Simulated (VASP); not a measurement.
VASP runs on Mg2Ge (space group Fm-3m) share one base input (PBE GGA, plane waves, VASP's PBE PAW potentials (set 64)) and change the settings named in each case.

File KPOINTS:
```
Automatic mesh
0
Gamma
6 6 6
0 0 0
```

POSCAR:
```
Mg2Ge
4.5289410
  0.0000000000   0.7071068049   0.7071068049
  0.7071068049   0.0000000000   0.7071068049
  0.7071068049   0.7071068049   0.0000000000
Mg Ge
2 1
Cart
  1.0606602073   1.0606602073   1.0606602073
  0.3535534024   0.3535534024   0.3535534024
  0.0000000000   0.0000000000   0.0000000000
```

### INCAR
```
SIGMA = 0.136
LMAXMIX = 4   ! l cut-off of mixed one-centre charges
ISMEAR = -1   ! Fermi-Dirac
SYSTEM = Mg2Ge
LWAVE = F
EDIFF = 1E-6   ! SCF stop (eV)
LREAL = F   ! projection in real space or not
LASPH = T   ! aspherical one-centre terms
PREC = Accurate
ENCUT = 300   ! plane-wave cut-off (eV)
GGA = PE   ! PBE
ALGO = Normal   ! blocked Davidson
ISIF = 2
NELM = 100   ! most electronic steps
LCHARG = F
```

POTCAR, in this order: Mg Ge_d (PBE.64 set). Program: vasp_std.

```json
[
 {"change": "base run", "E(σ→0) (eV/atom)": "-2.7768", "pressure (GPa)": "-0.36", "−TS (eV)": "-0.0182"},
 {"change": "GGA = PS", "E(σ→0) (eV/atom)": "-3.0700", "pressure (GPa)": "-1.64", "−TS (eV)": "-0.0193"},
 {"change": "GGA_COMPAT = .FALSE., LNONCOLLINEAR = .TRUE., LSORBIT = .TRUE., MAGMOM = 0.0 0.0 0.0 0.0 0.0 0.0 0.0 0.0 0.0, program vasp_ncl", "E(σ→0) (eV/atom)": "-2.7798", "pressure (GPa)": "[?]", "−TS (eV)": "-0.0182"},
 {"change": "KPOINTS 3×3×3 Γ-centred mesh", "E(σ→0) (eV/atom)": "-2.5959", "pressure (GPa)": "-0.48", "−TS (eV)": "-0.0324"}
]
```

### Question
Fill in the missing entries.

### Answer

- GGA_COMPAT = .FALSE., LNONCOLLINEAR = .TRUE., LSORBIT = .TRUE., MAGMOM = 0.0 0.0 0.0 0.0 0.0 0.0 0.0 0.0 0.0, program vasp_ncl, pressure (GPa): -0.38

Energies of different potentials or functionals have different zeros.  At 300 eV the pressure can carry a Pulay error.

Left out are runs that ran out of time, are held back, or changed the cell or the kind of run, fixed moments of cells without a moment, rows past the twelfth, gaps on odd meshes, pressures of charged cells and columns that move by less than the noise.

The structure comes from a computed database's Mg2Ge entry; how it stands against other phases isn't given here. The cell was not relaxed at this level, its lattice was scaled by up to 2.5 %.
